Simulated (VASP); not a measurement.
Output of a VASP run:

**OSZICAR**
```
       N       E                     dE             d eps       ncg     rms          rms(c)
DAV:   1     0.581471452309E+02    0.58147E+02   -0.48299E+03  1326   0.708E+02
DAV:   2    -0.564040092029E+01   -0.63788E+02   -0.61491E+02  1745   0.132E+02
DAV:   3    -0.931656470873E+01   -0.36762E+01   -0.36592E+01  1541   0.367E+01
DAV:   4    -0.938694748169E+01   -0.70383E-01   -0.70351E-01  1840   0.616E+00
DAV:   5    -0.938741841192E+01   -0.47093E-03   -0.47093E-03  1556   0.424E-01    0.124E+01
DAV:   6    -0.936664682791E+01    0.20772E-01   -0.25460E-02  1471   0.109E+00    0.784E+00
DAV:   7    -0.936366482849E+01    0.29820E-02   -0.48275E-02  1441   0.151E+00    0.273E-01
DAV:   8    -0.936314008210E+01    0.52475E-03   -0.61523E-03  1376   0.509E-01    0.282E-01
DAV:   9    -0.936302910364E+01    0.11098E-03   -0.45504E-04  1607   0.140E-01    0.999E-02
DAV:  10    -0.936306557363E+01   -0.36470E-04   -0.10510E-04  1376   0.677E-02    0.133E-02
DAV:  11    -0.936306861841E+01   -0.30448E-05   -0.71694E-06  1481   0.183E-02    0.884E-03
DAV:  12    -0.936306900115E+01   -0.38274E-06   -0.94400E-07   933   0.701E-03
   1 F= -.93630690E+01 E0= -.93630690E+01  d E =-.180535E-10
```

OUTCAR:
```
------------------------ aborting loop because EDIFF is reached ----------------------------------------
  FORCE on cell =-STRESS in cart. coord.  units (eV):
  Direction    XX          YY          ZZ          XY          YZ          ZX
  --------------------------------------------------------------------------------------
  Total        1.3603109      0.8820234      1.5469997     -0.0398834     -0.5009750      0.1515633
  in kB       21.3350548     13.8336146     24.2630736     -0.6255299     -7.8572695      2.3771116
  external PRESSURE =      19.8105810 kB  Pullay stress =       0.0000000 kB
  volume of cell :      102.15
      direct lattice vectors                 reciprocal lattice vectors
     2.230000000 -3.862473000  0.000000000     0.224215247 -0.129450743  0.000000000
     2.230000000  3.862473000  0.000000000     0.224215247  0.129450743  0.000000000
     0.000000000  0.000000000  5.930000000     0.000000000  0.000000000  0.168634064
 POSITION                                       TOTAL-FORCE (eV/Angst)
 -----------------------------------------------------------------------------------
      2.75862     -2.81222      3.98221         0.348133      0.067646     -0.238219
      3.27897     -0.06330      0.02348        -0.335710      0.233980     -0.214239
      0.65241     -0.98696      1.92431        -0.012424     -0.301627      0.452458
 -----------------------------------------------------------------------------------
    total drift:                               -0.000020      0.000004      0.000149
  FREE ENERGIE OF THE ION-ELECTRON SYSTEM (eV)
  ---------------------------------------------------
  free  energy   TOTEN  =        -9.3630690011 eV

  energy  without entropy=       -9.3630690011  energy(sigma->0) =       -9.36306900
```
(Selected blocks of OUTCAR.)

POSCAR:
```
Te
1
    2.2300000000    -3.8624730000     0.0000000000
    2.2300000000     3.8624730000     0.0000000000
    0.0000000000     0.0000000000     5.9300000000
Te
3
Direct
 -0.0174320000   0.2544810000   0.6715360000
  0.7433900000   0.7270020000   0.0039600000
  0.2740420000   0.0185170000   0.3245040000
```

**Question.** Write an INCAR and KPOINTS that could have produced this output.

**Answer.** One answer among several that fit: the input of the run itself, PBE GGA, plane waves, VASP's PBE PAW potentials (set 64).

KPOINTS:
```
K-points
0
G
5 5 4
```

INCAR:
```
LREAL = .False.   ! projection in real space or not
NELM = 100   ! most electronic steps
ALGO = Normal
LMAXMIX = 4
LASPH = .True.
EDIFF = 1E-6   ! SCF stop (eV)
LCHARG = .False.
LWAVE = .False.
ENCUT = 300   ! plane-wave cut-off (eV)
SYSTEM = Te
GGA = PE
SIGMA = 0.01   ! width (eV)
ISIF = 2   ! forces and stress, cell fixed
PREC = Accurate
ISMEAR = -1
```

POTCAR, in this order: Te (PBE.64 set). Program: vasp_std.

The structure is a typed Te crystal (P3_121). The cell was not relaxed at this level, atoms are displaced from their ideal sites.
